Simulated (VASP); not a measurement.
# CoP (Fm-3m) in VASP: single point with r2SCAN+U

Aim: the single point of CoP with r2SCAN+U.

Everything below comes from runs of VASP 6.6.1. Logs are shortened: lines on timing, memory, paths and dates and some standing lists are left out, and cuts for length are marked.

## Step 1: The cell of the first run

It takes space group Fm-3m (No. 225, cubic). The conventional cell has a = 5.006 Å, b = 5.006 Å, c = 5.006 Å, α = 90.00°, β = 90.00°, γ = 90.00°. Co (site symmetry m-3m) has 6 P at 2.50 Å within 3.3 Å. P (site symmetry m-3m) has 6 Co at 2.50 Å within 3.3 Å.

## Step 2: Single point, r2SCAN+U, collinear spin, ferromagnetic start

The input, POSCAR:

```
CoP
1.0
    0.0000000000      2.5028714900      2.5028714900
    2.5028714900      0.0000000000      2.5028714900
    2.5028714900      2.5028714900      0.0000000000
Co P
1 1
Direct
    0.0000000000      0.0000000000      0.0000000000
    0.5000000000      0.5000000000      0.5000000000
```

The input, INCAR.step1:

```
ALGO     = Normal         # electronic algorithm
EDIFF    = 1E-5           # SCF threshold, eV
ENCUT    = 660            # plane-wave cutoff, eV
GGA      = PE             # functional
GGA_COMPAT= F            
ISMEAR   = 0              # smearing method
ISPIN    = 2              # spin polarisation
ISYM     = 0            
LASPH    = T              # aspherical terms in the spheres
LCHARG   = F              # write CHGCAR
LDAU     = T              # DFT+U
LDAUJ    = 0 0          
LDAUL    = 2 -1           # shell
LDAUTYPE = 2            
LDAUU    = 3.25 0         # U, eV
LMAXMIX  = 4              # l up to which the mixer works
LREAL    = F              # projectors in reciprocal space
LWAVE    = T              # write WAVECAR
MAGMOM   = 4 0            # initial moments
NBANDS   = 18             # bands
NELM     = 200            # most SCF steps
PREC     = Accurate       # precision mode
SIGMA    = 0.0101         # smearing width, eV
```

The input, INCAR.step2:

```
ALGO     = Normal         # electronic algorithm
EDIFF    = 1E-6           # SCF threshold, eV
ENCUT    = 660            # plane-wave cutoff, eV
GGA_COMPAT= F            
ISIF     = 2              # what is computed and relaxed
ISMEAR   = 0              # smearing method
ISPIN    = 2              # spin polarisation
ISTART   = 1            
ISYM     = 0            
LASPH    = T              # aspherical terms in the spheres
LCHARG   = T              # write CHGCAR
LDAU     = T              # DFT+U
LDAUJ    = 0 0          
LDAUL    = 2 -1           # shell
LDAUPRINT= 1            
LDAUTYPE = 2            
LDAUU    = 3.25 0         # U, eV
LELF     = T              # ELF
LMAXMIX  = 4              # l up to which the mixer works
LMIXTAU  = T            
LORBIT   = 11             # projections on sites
LREAL    = F              # projectors in reciprocal space
LVHAR    = T            
LWAVE    = F              # write WAVECAR
MAGMOM   = 4 0            # initial moments
METAGGA  = R2SCAN         # meta-GGA
NBANDS   = 18             # bands
NELM     = 200            # most SCF steps
PREC     = Accurate       # precision mode
SIGMA    = 0.0101         # smearing width, eV
```

The input, KPOINTS:

```
k-points
0
Gamma
  8 8 8
```

Potentials or basis: VASP PAW PBE potentials, release 64 (Co, P).

Launch:

```
$ cat potpaw_PBE.64/Co/POTCAR potpaw_PBE.64/P/POTCAR > POTCAR
$ cp INCAR.step1 INCAR
$ mpirun -np 1 vasp_std > vasp.out
$ cp INCAR.step2 INCAR
$ mpirun -np 1 vasp_std > vasp.out
```

OUTCAR:

```text
EDIFF = 1E-6
   ENCUT = 660
   ISIF = 2
   ISMEAR = 0
   ISPIN = 2
   ISTART = 1
   ISYM = 0
   LASPH = T
   LORBIT = 11
   LREAL = F
   METAGGA = R2SCAN
   NELM = 200
   PREC = Accurate

 ion  position               nearest neighbor table
   1  0.000  0.000  0.000-   2 2.50   2 2.50   2 2.50   2 2.50   2 2.50   2 2.50
   2  0.500  0.500  0.500-   1 2.50   1 2.50   1 2.50   1 2.50   1 2.50   1 2.50

IMPORTANT INFORMATION: All symmetrisations will be switched off!
NOSYMM: (Re-)initialisation of all symmetry stuff for point group C_1.

----------------------------------------------------------------------------------------

                                     Primitive cell

  volume of cell :      31.3578

  direct lattice vectors                    reciprocal lattice vectors
     0.000000000  2.502871490  2.502871490    -0.199770544  0.199770544  0.199770544
     2.502871490  0.000000000  2.502871490     0.199770544 -0.199770544  0.199770544
     2.502871490  2.502871490  0.000000000     0.199770544  0.199770544 -0.199770544

  length of vectors
     3.539594806  3.539594806  3.539594806     0.346012733  0.346012733  0.346012733

  position of ions in fractional coordinates (direct lattice)
     0.000000000  0.000000000  0.000000000
     0.500000000  0.500000000  0.500000000

  ion indices of the primitive-cell ions
   primitive index   ion index
                 1           1
                 2           2

----------------------------------------------------------------------------------------

 KPOINTS: k-points

Automatic generation of k-mesh.
 Grid dimensions read from file:
 generate k-points for:    8    8    8

 Generating k-lattice:

  Cartesian coordinates                     Fractional coordinates (reciprocal lattice)
    -0.024971318  0.024971318  0.024971318     0.125000000  0.000000000  0.000000000
     0.024971318 -0.024971318  0.024971318     0.000000000  0.125000000  0.000000000
     0.024971318  0.024971318 -0.024971318     0.000000000  0.000000000  0.125000000
[... 119 lines left out ...]

 occupancies and eigenvectors

  o =  0.1368  v =  0.0000  0.0000  0.0000  0.0000  0.0000  0.0029 -0.0034 -0.1114  0.0039  0.9938      0.0000  0.0000  0.0000  0.0000  0.0000  0.0000  0.0000  0.0000  0.0000  0.0000
  o =  0.1371  v =  0.0000  0.0000  0.0000  0.0000  0.0000 -0.0194 -0.0008  0.9936 -0.0016  0.1115      0.0000  0.0000  0.0000  0.0000  0.0000  0.0000  0.0000  0.0000  0.0000  0.0000
  o =  0.8482  v = -0.0145 -0.0024 -0.9822 -0.0055  0.1870  0.0000  0.0000  0.0000  0.0000  0.0000      0.0000  0.0000  0.0000  0.0000  0.0000  0.0000  0.0000  0.0000  0.0000  0.0000
  o =  0.8482  v =  0.0013  0.0055  0.1870 -0.0035  0.9823  0.0000  0.0000  0.0000  0.0000  0.0000      0.0000  0.0000  0.0000  0.0000  0.0000  0.0000  0.0000  0.0000  0.0000  0.0000
  o =  0.8668  v =  0.0000  0.0000  0.0000  0.0000  0.0000  0.0314  0.7047 -0.0006 -0.7087  0.0050      0.0000  0.0000  0.0000  0.0000  0.0000  0.0000  0.0000  0.0000  0.0000  0.0000
  o =  0.8835  v =  0.0000  0.0000  0.0000  0.0000  0.0000 -0.9992  0.0140 -0.0197 -0.0304  0.0008      0.0000  0.0000  0.0000  0.0000  0.0000  0.0000  0.0000  0.0000  0.0000  0.0000
  o =  0.8941  v =  0.0000  0.0000  0.0000  0.0000  0.0000  0.0115 -0.7093 -0.0015 -0.7048  0.0002      0.0000  0.0000  0.0000  0.0000  0.0000  0.0000  0.0000  0.0000  0.0000  0.0000
  o =  0.9213  v = -0.3935  0.6806  0.0004  0.6181 -0.0012  0.0000  0.0000  0.0000  0.0000  0.0000      0.0000  0.0000  0.0000  0.0000  0.0000  0.0000  0.0000  0.0000  0.0000  0.0000
  o =  0.9217  v =  0.9188  0.2706 -0.0156  0.2869  0.0012  0.0000  0.0000  0.0000  0.0000  0.0000      0.0000  0.0000  0.0000  0.0000  0.0000  0.0000  0.0000  0.0000  0.0000  0.0000
  o =  0.9222  v =  0.0280  0.6808  0.0008 -0.7319 -0.0066  0.0000  0.0000  0.0000  0.0000  0.0000      0.0000  0.0000  0.0000  0.0000  0.0000  0.0000  0.0000  0.0000  0.0000  0.0000

 number of electron      13.9999997 magnetization       1.0194724

 Free energy of the ion-electron system (eV)
  ---------------------------------------------------
  ext. energy  EPLUGINS =         0.00000000
  ---------------------------------------------------
  free energy    TOTEN  =       -19.50861905 eV

  energy without entropy =      -19.50852819  energy(sigma->0) =      -19.50857362

 E-fermi :   6.3422     XC(G=0): -11.7014

 val. band max:        6.3335712338   @ k =   0.0000   0.1250  -0.3750
 cond. band min:       6.3438456384   @ k =  -0.3750   0.5000  -0.3750
 fundamental gap:      0.0102744045
 Fermi energy:         6.3421507333

 spin component 1

 k-point     1 :       0.0000    0.0000    0.0000
  band No.  band energies     occupation
      1      -5.8239      1.00000
      2       3.2373      1.00000
      3       3.2400      1.00000
      4       3.8424      1.00000
      5       3.8666      1.00000
      6       3.8785      1.00000
[... 1001 lines left out ...]
     17      24.8555      0.00000
     18      25.7827      0.00000

 [... further k-points ...]
[... 5 lines left out ...]
  --------------------------------------------------------------------------------------
  -------------------------------------------------------------------------------------
  Total       -2.1714860     -2.1816725     -2.1777848     -0.0125229     -0.0025774     -0.0026741
  in kB     -110.9486378   -111.4691000   -111.2704622     -0.6398376     -0.1316899     -0.1366283
  external PRESSURE =    -111.2294000 kB  Pullay stress =       0.0000000 kB

 VOLUME and BASIS-vectors are now :
 -----------------------------------------------------------------------------
  energy-cutoff  :      660.00
  volume of cell :       31.36
      direct lattice vectors                 reciprocal lattice vectors
     0.000000000  2.502871490  2.502871490    -0.199770544  0.199770544  0.199770544
     2.502871490  0.000000000  2.502871490     0.199770544 -0.199770544  0.199770544
     2.502871490  2.502871490  0.000000000     0.199770544  0.199770544 -0.199770544

 POSITION                                       TOTAL-FORCE (eV/Angst)
 -----------------------------------------------------------------------------------
      0.00000      0.00000      0.00000        -0.000250     -0.000104      0.000002
      2.50287      2.50287      2.50287         0.000250      0.000104     -0.000002
 -----------------------------------------------------------------------------------
    total drift:                                0.000003     -0.000003      0.000002

  FREE ENERGIE OF THE ION-ELECTRON SYSTEM (eV)
  ---------------------------------------------------
  free  energy   TOTEN  =       -19.5086190477 eV

  energy  without entropy=      -19.5085281944  energy(sigma->0) =      -19.50857362

 total charge

# of ion       s       p       d       tot
------------------------------------------
    1        0.376   0.328   7.355   8.059
    2        1.060   1.370   0.000   2.429
--------------------------------------------------
tot          1.436   1.698   7.355  10.489

 magnetization (x)

# of ion       s       p       d       tot
------------------------------------------
    1        0.041  -0.003   1.542   1.580
    2       -0.015  -0.292   0.000  -0.307
--------------------------------------------------
tot          0.026  -0.296   1.542   1.273
```

OUTCAR.step1:

```text
EDIFF = 1E-5
   ENCUT = 660
   GGA = PE
   ISMEAR = 0
   ISPIN = 2
[... 1203 lines left out ...]
 -----------------------------------------------------------------------------------
      0.00000      0.00000      0.00000        -0.000000     -0.000000      0.000001
      2.50287      2.50287      2.50287         0.000000      0.000000     -0.000001
 -----------------------------------------------------------------------------------
    total drift:                               -0.000000     -0.000000      0.000001

  FREE ENERGIE OF THE ION-ELECTRON SYSTEM (eV)
  ---------------------------------------------------
  free  energy   TOTEN  =        -9.4700992094 eV

  energy  without entropy=       -9.4700550570  energy(sigma->0) =       -9.47007713
```

Run time: 26 min. Hardware: 1 thread of Intel Xeon 6975P-C (Granite Rapids), shared host; peak memory 0.45 GiB.

What came out:

```yaml
Free_energy: -19.5086 eV
Pressure: -11.1 GPa
Net_moment: 1.02 μB per cell
Site_moments: Co +1.58; P -0.31 μB
Valence_electrons_inside_the_program's_atomic_spheres: Co 8.06; P 2.43
```

Levels at points of the mesh, in eV from the Fermi level:
Spin up:
```
           k point  band 5  band 6  band 7  band 8  band 9  band 10
(0.00, 0.00, 0.00)   -2.48   -2.46    1.89    1.90    1.90     7.72
(0.50, 0.00, 0.00)   -2.03   -2.02   -1.43    3.29    3.30     6.20
(0.00, 0.50, 0.00)   -2.03   -2.02   -1.43    3.29    3.30     6.20
(0.00, 0.00, 0.50)   -2.05   -2.05   -1.41    3.30    3.31     6.20
(0.50, 0.50, 0.50)   -2.06   -2.04   -1.41    3.30    3.30     6.20
(0.50, 0.50, 0.00)   -1.86   -1.82   -1.59   -0.76   -0.75     3.00
(0.00, 0.50, 0.50)   -1.84   -1.83   -1.59   -0.76   -0.75     3.00
(0.50, 0.00, 0.50)   -1.84   -1.83   -1.59   -0.76   -0.75     3.00
```
Spin down:
```csv
k point,band 3,band 4,band 5,band 6,band 7,band 8,band 9,band 10,band 11,band 12
"(0.00, 0.00, 0.00)",-1.58,-1.50,1.29,1.29,1.29,2.46,2.47,7.68,10.24,10.25
"(0.50, 0.00, 0.00)",-1.82,-1.74,-0.45,-0.13,-0.12,5.85,6.01,6.01,7.29,7.29
"(0.00, 0.50, 0.00)",-1.82,-1.74,-0.45,-0.13,-0.12,5.85,6.00,6.01,7.29,7.29
"(0.00, 0.00, 0.50)",-1.83,-1.73,-0.53,-0.07,-0.07,5.85,5.99,6.01,7.29,7.29
"(0.50, 0.50, 0.50)",-1.82,-1.75,-0.54,-0.07,-0.05,5.85,5.99,6.00,7.29,7.29
"(0.50, 0.50, 0.00)",-2.23,-1.25,-1.24,-0.86,-0.71,2.76,2.98,4.87,6.99,16.31
"(0.00, 0.50, 0.50)",-2.23,-1.24,-1.24,-0.80,-0.78,2.76,2.98,4.87,6.99,16.31
"(0.50, 0.00, 0.50)",-2.23,-1.24,-1.24,-0.80,-0.78,2.76,2.98,4.87,6.99,16.30
```

Eigenvalues of the final occupation matrices:
| site | spin | trace | eigenvalues |
| --- | --- | --- | --- |
| site 1 d | 1 | 4.46 | 0.85 0.85 0.92 0.92 0.92 |
| site 1 d | 2 | 2.92 | 0.14 0.14 0.87 0.88 0.89 |

Caveat: the cell stands under tension; the PAW data sets were made with another functional, which shifts forces and pressure a little; a cell with one magnetic atom can't hold antiferromagnetic order, which such compounds often take; the U is typed as a test and isn't derived for this compound.
